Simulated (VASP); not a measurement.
# Ti3Tc (Pm-3m) in VASP: notebook, part 2 of 2

VASP 6.6.1.

## Step 3: Relaxation of cell and atoms, PBEsol

This run uses another cell than the first one, of 15.61 Å³/atom.

The input, INCAR:

```
SYSTEM = Ti3Tc
ALGO = Normal
EDIFF = 1E-7
EDIFFG = -0.01
ENCUT = 500
GGA = PS
GGA_COMPAT = .False.
IBRION = 2
ISIF = 3
ISMEAR = 1
LASPH = .True.
LCHARG = .False.
LREAL = .False.
LWAVE = .False.
NELM = 120
NELMIN = 4
NSW = 80
PREC = Accurate
SIGMA = 0.05
```

The input, KPOINTS:

```
k-points
0
Gamma
  5 5 5
  0 0 0
```

The input, POSCAR:

```
Ti3Tc
1.0
    3.9674543491      0.0000000000      0.0000000000
    0.0000000000      3.9674543491      0.0000000000
    0.0000000000      0.0000000000      3.9674543491
Tc Ti
1 3
Direct
    0.0000000000      0.0000000000      0.0000000000
    0.0000000000      0.5000000000      0.5000000000
    0.5000000000      0.0000000000      0.5000000000
    0.5000000000      0.5000000000      0.0000000000
```

Potentials or basis: VASP PAW PBE potentials, release 64 (Tc_pv, Ti_sv).

Launch:

```bash
$ cat potpaw_PBE.64/Tc_pv/POTCAR potpaw_PBE.64/Ti_sv/POTCAR > POTCAR
$ mpirun -np 1 vasp_std > vasp.out
```

OUTCAR:

```text
SYSTEM = Ti3Tc
   EDIFF = 1E-7
   EDIFFG = -0.01
   ENCUT = 500
   GGA = PS
   IBRION = 2
   ISIF = 3
   ISMEAR = 1
   LASPH = .True.
   LREAL = .False.
   NELM = 120
   NELMIN = 4
   NSW = 80
   PREC = Accurate

 ion  position               nearest neighbor table
   1  0.000  0.000  0.000-   2 2.81   3 2.81   4 2.81   2 2.81   3 2.81   2 2.81   4 2.81   2 2.81
                             3 2.81   4 2.81   3 2.81   4 2.81
[... 512 lines left out ...]
  --------------------------------------------------------------------------------------
  -------------------------------------------------------------------------------------
  Total        0.0391483      0.0391483      0.0391483      0.0000000     -0.0000000     -0.0000000
  in kB        1.0043549      1.0043549      1.0043549      0.0000000     -0.0000000     -0.0000000
  external PRESSURE =       1.0043549 kB  Pullay stress =       0.0000000 kB

 VOLUME and BASIS-vectors are now :
 -----------------------------------------------------------------------------
  energy-cutoff  :      500.00
  volume of cell :       62.45
      direct lattice vectors                 reciprocal lattice vectors
     3.967454349  0.000000000  0.000000000     0.252050789  0.000000000  0.000000000
     0.000000000  3.967454349  0.000000000     0.000000000  0.252050789  0.000000000
     0.000000000  0.000000000  3.967454349     0.000000000  0.000000000  0.252050789

 POSITION                                       TOTAL-FORCE (eV/Angst)
 -----------------------------------------------------------------------------------
      0.00000      0.00000      0.00000         0.000000      0.000000      0.000000
      0.00000      1.98373      1.98373         0.000000      0.000000      0.000000
      1.98373      0.00000      1.98373         0.000000      0.000000      0.000000
      1.98373      1.98373      0.00000         0.000000      0.000000      0.000000
 -----------------------------------------------------------------------------------
    total drift:                                0.000000      0.000000     -0.000000

  FREE ENERGIE OF THE ION-ELECTRON SYSTEM (eV)
  ---------------------------------------------------
  free  energy   TOTEN  =       -36.3335950356 eV

  energy  without entropy=      -36.3340087814  energy(sigma->0) =      -36.33373295

 reached required accuracy - stopping structural energy minimisation
```

OSZICAR:

```text
N       E                     dE             d eps       ncg     rms          rms(c)
DAV:   1     0.676289720365E+03    0.67629E+03   -0.24918E+04   596   0.200E+03
DAV:   2     0.353549213579E+02   -0.64093E+03   -0.62995E+03   580   0.614E+02
DAV:   3    -0.341328467405E+02   -0.69488E+02   -0.67324E+02  1030   0.179E+02
DAV:   4    -0.404521885124E+02   -0.63193E+01   -0.61965E+01   875   0.461E+01
DAV:   5    -0.407224739340E+02   -0.27029E+00   -0.26823E+00   865   0.834E+00    0.221E+01
DAV:   6    -0.390501291156E+02    0.16723E+01   -0.40198E+01   837   0.435E+01    0.153E+01
DAV:   7    -0.366366665890E+02    0.24135E+01   -0.26159E+01   815   0.242E+01    0.589E+00
DAV:   8    -0.363162815755E+02    0.32039E+00   -0.38445E+00   821   0.109E+01    0.293E+00
DAV:   9    -0.363411970543E+02   -0.24915E-01   -0.66941E-01   801   0.477E+00    0.146E+00
DAV:  10    -0.363329854529E+02    0.82116E-02   -0.10107E-01   809   0.206E+00    0.331E-01
DAV:  11    -0.363338913647E+02   -0.90591E-03   -0.63846E-03   777   0.493E-01    0.137E-01
DAV:  12    -0.363335982609E+02    0.29310E-03   -0.51289E-04   918   0.183E-01    0.656E-02
DAV:  13    -0.363335885066E+02    0.97543E-05   -0.20840E-04   681   0.114E-01    0.315E-02
DAV:  14    -0.363335945464E+02   -0.60398E-05   -0.37210E-05   715   0.425E-02    0.126E-02
DAV:  15    -0.363335948403E+02   -0.29387E-06   -0.53630E-06   840   0.140E-02    0.133E-03
DAV:  16    -0.363335949455E+02   -0.10525E-06   -0.25153E-07   540   0.290E-03    0.278E-04
DAV:  17    -0.363335950356E+02   -0.90143E-07   -0.24971E-08   419   0.107E-03
   1 F= -.36333595E+02 E0= -.36333733E+02  d E =-.363336E+02
```

Wall time 20 s (1 thread of Intel Xeon 8481C, shared host); peak memory 0.17 GiB.

Results:

| Property | Result |
| --- | --- |
| Free energy | -36.3336 eV |
| Pressure after relaxing | 0.1 GPa |
| Band gap on the k mesh | zero (an odd number of electrons rules out a gap without spin polarisation) |

Final structure:
```cif
data_structure
_symmetry_space_group_name_H-M 'P 1'
_symmetry_Int_Tables_number 1
_cell_length_a 3.9675
_cell_length_b 3.9675
_cell_length_c 3.9675
_cell_angle_alpha 90.000
_cell_angle_beta 90.000
_cell_angle_gamma 90.000
_cell_volume 62.45
loop_
_atom_site_label
_atom_site_type_symbol
_atom_site_fract_x
_atom_site_fract_y
_atom_site_fract_z
_atom_site_occupancy
Tc1 Tc 0.00000 0.00000 0.00000 1
Ti1 Ti 0.00000 0.50000 0.50000 1
Ti2 Ti 0.50000 0.00000 0.50000 1
Ti3 Ti 0.50000 0.50000 0.00000 1
```

Caveat: the relaxation stopped at its first step, so nothing moved; the PAW data sets were made with another functional, which shifts forces and pressure a little.

## Step 4: Relaxation of cell and atoms, PBEsol

This run uses another cell than the first one, of 16.73 Å³/atom.

The input, INCAR:

```
SYSTEM = Ti3Tc
PREC = Accurate ; ENCUT = 500
EDIFF = 1E-7 ; ISMEAR = 1
SIGMA = 0.05 ; LREAL = .FALSE.
LASPH = .TRUE. ; NELM = 120
ALGO = Normal ; ISIF = 3
LWAVE = .FALSE. ; LCHARG = .FALSE.
GGA = PS ; IBRION = 2
NSW = 80 ; EDIFFG = -0.01
GGA_COMPAT = .FALSE. ; NELMIN = 4
```

The input, KPOINTS:

```
Automatic mesh
0
G
  4 4 4
  0 0 0
```

The input, POSCAR:

```
Ti3Tc
1.0
    4.0600000000      0.0000000000      0.0000000000
    0.0000000000      4.0600000000      0.0000000000
    0.0000000000      0.0000000000      4.0600000000
Tc Ti
1 3
Direct
    0.0000000000      0.0000000000      0.0000000000
    0.0000000000      0.5000000000      0.5000000000
    0.5000000000      0.0000000000      0.5000000000
    0.5000000000      0.5000000000      0.0000000000
```

Launch:

```bash
$ cat potpaw_PBE.64/Tc_pv/POTCAR potpaw_PBE.64/Ti_sv/POTCAR > POTCAR
$ mpirun -np 1 vasp_std > vasp.out
```

Wall time 1.7 min (1 thread of Intel Xeon (Emerald Rapids), shared host); peak memory 0.18 GiB.

It converged, with:

```
Free energy                           : -36.3900 eV
Relaxed volume                        : 15.59 Å³/atom
Relaxed cell                          : a = 3.965 Å, b = 3.965 Å, c = 3.965 Å, α = 90.00°, β = 90.00°, γ = 90.00°
Space group after relaxing (to 0.1 Å) : Pm-3m (No. 221)
Energy gained by relaxing             : 37.5 meV/atom
Ionic steps                           : 4
Pressure after relaxing               : 0.0 GPa
Band gap on the k mesh                : zero (an odd number of electrons rules out a gap without spin polarisation)
```

Step by step:
| step | energy change (eV) | largest force (eV/Å) | pressure (GPa) | volume (Å³) |
| --- | --- | --- | --- | --- |
| 1 | 0.0000 | 0.0000 | -9.96 | 66.92 |
| 2 | 0.0746 | 0.0000 | 15.13 | 57.34 |
| 3 | -0.1501 | 0.0000 | -0.21 | 62.44 |
| 4 | -0.1502 | 0.0000 | 0.01 | 62.36 |

Final structure:
```yaml
crystal:
  lattice:
    - [3.96546, 0.00000, 0.00000]
    - [0.00000, 3.96546, 0.00000]
    - [0.00000, 0.00000, 3.96546]
  atoms:
    - { symbol: Tc, position: [0.00000, 0.00000, 0.00000] }
    - { symbol: Ti, position: [0.00000, 0.50000, 0.50000] }
    - { symbol: Ti, position: [0.50000, 0.00000, 0.50000] }
    - { symbol: Ti, position: [0.50000, 0.50000, 0.00000] }
```

Levels at points of the mesh, in eV from the Fermi level:
```csv
k point,band 21,band 22,band 23,band 24,band 25,band 26,band 27,band 28
"(0.00, 0.00, 0.00)",-2.94,-2.94,0.29,0.29,0.29,2.23,2.23,3.37
"(0.50, 0.00, 0.00)",-1.65,-1.65,-0.95,-0.56,-0.56,-0.03,1.10,1.53
"(0.50, 0.50, 0.00)",-1.65,-1.50,-0.79,-0.59,-0.51,-0.29,-0.29,0.02
"(0.50, 0.50, 0.50)",-0.72,0.09,0.09,0.09,0.58,0.58,0.58,0.80
```

Caveat: the k points lie up to 0.40 Å⁻¹ apart in the final cell, too coarse for converged energies and pressures of a metal; the PAW data sets were made with another functional, which shifts forces and pressure a little.

## Step 5: The runs side by side

| task | cell | k mesh | gap on the mesh (eV) | pressure (GPa) |
| --- | --- | --- | --- | --- |
| single point | a = 3.971 Å, 4 atoms | 5 × 5 × 5 | none | -0.3 |
| relaxation of cell and atoms | relaxed from a = 3.967 Å, 4 atoms | 5 × 5 × 5 | none | 0.1 |
| relaxation of cell and atoms | relaxed from a = 4.060 Å, 4 atoms | 4 × 4 × 4 | none | 0.0 |

Alike in all rows: level PBEsol; potentials or basis VASP PAW PBE potentials, release 64 (Tc_pv, Ti_sv); no spin polarisation; cutoff (eV) 500; smearing methfessel-paxton 0.05 eV.

Caveats: some runs use coarse meshes; the PAW data sets were made with another functional, which shifts forces and pressure a little; the relaxation stopped at its first step, so nothing moved (at least some runs).

Absolute energies hang on the potentials; compare differences alone.
